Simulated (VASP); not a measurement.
Method: PBE GGA, VASP's PBE PAW potentials (set 64) (plane waves; VASP).

A VASP calculation is set up with these files.

KPOINTS:
```
Automatic mesh
0
Gamma
11 11 1
0 0 0
```

INCAR:
```
SYSTEM = AlRu
PREC = Accurate
ENCUT = 300
EDIFF = 1E-6
NELM = 100
ALGO = Normal
LREAL = .FALSE.
LASPH = .TRUE.
ISMEAR = 1
SIGMA = 0.1
GGA = PE
LMAXMIX = 4
LWAVE = .FALSE.
LCHARG = .FALSE.
ISIF = 2
LDIPOL = .TRUE.
IDIPOL = 3
DIPOL = 0.5 0.5 0.5
```

### POSCAR
```
AlRu
3.0426240
  1.0000000000   0.0000000000   0.0000000000
  0.0000000000   1.0000000000   0.0000000000
  0.0000000000   0.0000000000   8.0407569256
Al Ru
4 4
direct
  0.5000000000   0.5000000000   0.2861230000
  0.5000000000   0.5000000000   0.4083380000
  0.5000000000   0.5000000000   0.5305540000
  0.5000000000   0.5000000000   0.6527690000
  0.0000000000   0.0000000000   0.3472310000
  0.0000000000   0.0000000000   0.4694460000
  0.0000000000   0.0000000000   0.5916620000
  0.0000000000   0.0000000000   0.7138770000
```

POTCAR, in this order: Al Ru_pv (PBE.64 set). Program: vasp_std.

What VASP printed:

### OSZICAR
```
       N       E                     dE             d eps       ncg     rms          rms(c)
DAV:   1     0.348494356101E+03    0.34849E+03   -0.32131E+04  2336   0.101E+03
DAV:   2    -0.424999705204E+02   -0.39099E+03   -0.37657E+03  1912   0.316E+02
DAV:   3    -0.585393592836E+02   -0.16039E+02   -0.15682E+02  2280   0.546E+01
DAV:   4    -0.589287575168E+02   -0.38940E+00   -0.38811E+00  2232   0.786E+00
DAV:   5    -0.589448320065E+02   -0.16074E-01   -0.16070E-01  2536   0.141E+00    0.214E+01
DAV:   6    -0.130390388174E+03   -0.71446E+02   -0.60839E+02  2832   0.851E+01    0.713E+02
DAV:   7    -0.133229449206E+03   -0.28391E+01   -0.81732E+01  2144   0.277E+01    0.879E+02
DAV:   8    -0.994778257193E+02    0.33752E+02   -0.42674E+01  2232   0.121E+01    0.599E+01
DAV:   9    -0.769866716226E+02    0.22491E+02   -0.94705E+02  2560   0.744E+01    0.716E+01
DAV:  10    -0.804267563392E+02   -0.34401E+01   -0.15468E+02  2072   0.377E+01    0.315E+01
DAV:  11    -0.596626212926E+02    0.20764E+02   -0.13923E+02  2360   0.337E+01    0.143E+01
DAV:  12    -0.586026611947E+02    0.10600E+01   -0.55640E+01  2104   0.329E+01    0.138E+01
DAV:  13    -0.557383810117E+02    0.28643E+01   -0.18612E+01  2056   0.163E+01    0.611E+00
DAV:  14    -0.553653824288E+02    0.37300E+00   -0.21386E+00  2192   0.722E+00    0.485E+00
DAV:  15    -0.551530190379E+02    0.21236E+00   -0.12511E+00  2112   0.607E+00    0.556E+00
DAV:  16    -0.549377487968E+02    0.21527E+00   -0.14471E+00  2112   0.500E+00    0.571E+00
DAV:  17    -0.546587670824E+02    0.27898E+00   -0.20821E+00  2184   0.514E+00    0.406E+00
DAV:  18    -0.543243233738E+02    0.33444E+00   -0.21603E-01  2016   0.240E+00    0.283E+00
DAV:  19    -0.541049603195E+02    0.21936E+00   -0.21965E-01  1968   0.186E+00    0.247E+00
DAV:  20    -0.540001418941E+02    0.10482E+00   -0.57836E-02  2088   0.135E+00    0.203E+00
DAV:  21    -0.539554591056E+02    0.44683E-01   -0.15515E-02  2152   0.847E-01    0.199E+00
DAV:  22    -0.538037838077E+02    0.15168E+00   -0.13286E-01  1936   0.132E+00    0.132E+00
DAV:  23    -0.537831835779E+02    0.20600E-01   -0.69674E-03  2296   0.495E-01    0.127E+00
DAV:  24    -0.537418850220E+02    0.41299E-01   -0.25167E-02  1936   0.517E-01    0.129E+00
DAV:  25    -0.537360068962E+02    0.58781E-02   -0.40026E-03  2136   0.279E-01    0.131E+00
DAV:  26    -0.537309938778E+02    0.50130E-02   -0.15545E-03  1952   0.174E-01    0.133E+00
DAV:  27    -0.537317538664E+02   -0.75999E-03   -0.42574E-03  1992   0.295E-01    0.133E+00
DAV:  28    -0.537300480435E+02    0.17058E-02   -0.62754E-04  2008   0.114E-01    0.134E+00
DAV:  29    -0.537287264129E+02    0.13216E-02   -0.46617E-04  1968   0.107E-01    0.138E+00
DAV:  30    -0.537273243323E+02    0.14021E-02   -0.35471E-04  1896   0.629E-02    0.141E+00
DAV:  31    -0.537262255449E+02    0.10988E-02   -0.45086E-04  1872   0.639E-02    0.148E+00
DAV:  32    -0.537259646206E+02    0.26092E-03   -0.16796E-03  2072   0.165E-01    0.158E+00
DAV:  33    -0.537250772283E+02    0.88739E-03   -0.56492E-04  1936   0.707E-02    0.165E+00
DAV:  34    -0.537250138837E+02    0.63345E-04   -0.53759E-05  2024   0.266E-02    0.168E+00
DAV:  35    -0.537250126080E+02    0.12757E-05   -0.64612E-05  2000   0.448E-02    0.173E+00
DAV:  36    -0.537249414907E+02    0.71117E-04   -0.20264E-05  1824   0.168E-02    0.174E+00
DAV:  37    -0.537248747226E+02    0.66768E-04   -0.24971E-05  1816   0.171E-02    0.177E+00
DAV:  38    -0.537248917393E+02   -0.17017E-04   -0.11460E-05  1768   0.182E-02    0.180E+00
DAV:  39    -0.537249220516E+02   -0.30312E-04   -0.91352E-06  1696   0.141E-02    0.183E+00
DAV:  40    -0.537249416658E+02   -0.19614E-04   -0.35680E-06  1600   0.954E-03    0.186E+00
DAV:  41    -0.537249445750E+02   -0.29092E-05   -0.84792E-07  1304   0.428E-03    0.187E+00
DAV:  42    -0.537249443514E+02    0.22355E-06   -0.10014E-07  1088   0.135E-03
   1 F= -.53724944E+02 E0= -.53724130E+02  d E =-.244442E-02
```

### OUTCAR
```
------------------------ aborting loop because EDIFF is reached ----------------------------------------
  FORCE on cell =-STRESS in cart. coord.  units (eV):
  Direction    XX          YY          ZZ          XY          YZ          ZX
  --------------------------------------------------------------------------------------
  Total       -7.1528981     -7.1528981     -5.6558620      0.0000000     -0.0000000      0.0000000
  in kB      -50.6000362    -50.6000362    -40.0099120      0.0000000     -0.0000000      0.0000000
  external PRESSURE =     -47.0699948 kB  Pullay stress =       0.0000000 kB
  volume of cell :      226.49
      direct lattice vectors                 reciprocal lattice vectors
     3.042624000  0.000000000  0.000000000     0.328663680  0.000000000  0.000000000
     0.000000000  3.042624000  0.000000000     0.000000000  0.328663680  0.000000000
     0.000000000  0.000000000 24.465000000     0.000000000  0.000000000  0.040874719
 POSITION                                       TOTAL-FORCE (eV/Angst)
 -----------------------------------------------------------------------------------
      1.52131      1.52131      7.00000        -0.000000      0.000000      1.597494
      1.52131      1.52131      9.98999         0.000000      0.000000      0.081525
      1.52131      1.52131     12.98000        -0.000000      0.000000     -0.115538
      1.52131      1.52131     15.96999        -0.000000      0.000000      0.275783
      0.00000      0.00000      8.49501        -0.000000     -0.000000     -1.603253
      0.00000      0.00000     11.48500        -0.000000     -0.000000      0.256068
      0.00000      0.00000     14.47501         0.000000      0.000000      0.334803
      0.00000      0.00000     17.46500        -0.000000      0.000000     -0.826882
 -----------------------------------------------------------------------------------
    total drift:                               -0.000000      0.000000      0.004685
  FREE ENERGIE OF THE ION-ELECTRON SYSTEM (eV)
  ---------------------------------------------------
  free  energy   TOTEN  =       -53.7249443514 eV

  energy  without entropy=      -53.7224999296  energy(sigma->0) =      -53.72412954
```
(Selected blocks of OUTCAR.)

**OUTCAR**
```
 val. band max:        3.2052562364   @ k =   0.1818   0.0909   0.0000

 cond. band min:       3.2242671582   @ k =   0.4545   0.2727   0.0000


 Fermi energy:         3.2222962410

 k-point     1 :       0.0000    0.0000    0.0000
  band No.  band energies     occupation
      1     -38.8214      2.00000
      2     -38.7584      2.00000
      3     -38.6461      2.00000
      4     -38.6461      2.00000
      5     -38.6230      2.00000
      6     -38.6142      2.00000
      7     -38.6142      2.00000
      8     -38.5897      2.00000
      9     -38.5361      2.00000
     10     -38.5361      2.00000
     11     -38.5284      2.00000
     12     -38.5284      2.00000
     13      -6.1229      2.00000
     14      -5.4809      2.00000
     15      -4.3982      2.00000
     16      -3.0095      2.00000
     17      -1.7754      2.00000
     18      -0.5601      2.00000
     19      -0.1725      2.00000
     20      -0.1556      2.00000
     21       0.0512      2.00000
     22       0.2674      2.00000
     23       0.4033      2.00000
     24       0.7438      2.00000
     25       1.7083      2.00000
     26       1.7083      2.00000
     27       2.1275      2.00000
     28       2.1275      2.00000
     29       2.7975      2.00000
     30       2.7975      2.00000
     31       3.2027      1.32401
     32       3.2773      0.20724
     33       3.2952      0.06087
     34       3.2952      0.06087
     35       3.3392     -0.06990
     36       3.3485     -0.07051
     37       3.4963     -0.00074
     38       3.7421     -0.00000
     39       5.7056      0.00000
     40       6.3794      0.00000

 k-point     2 :       0.0909    0.0000    0.0000
  band No.  band energies     occupation
      1     -38.8198      2.00000
      2     -38.7569      2.00000
      3     -38.6599      2.00000
      4     -38.6450      2.00000
      5     -38.6279      2.00000
      6     -38.6217      2.00000
      7     -38.6130      2.00000
      8     -38.5884      2.00000
...
```

The loop stopped because the energy hardly changed any more, but the charge residual rms(c) was still large and rising over the last steps. The density is therefore not self-consistent, and the energy, forces, stress and levels are not converged results, despite the message that EDIFF is reached.

At this cut-off the stress carries a Pulay error, which pulls relaxed volumes low. The cell holds a wide vacuum, so values per volume refer to the whole cell.

The cell is a sheet with vacuum, built from a generated structure.
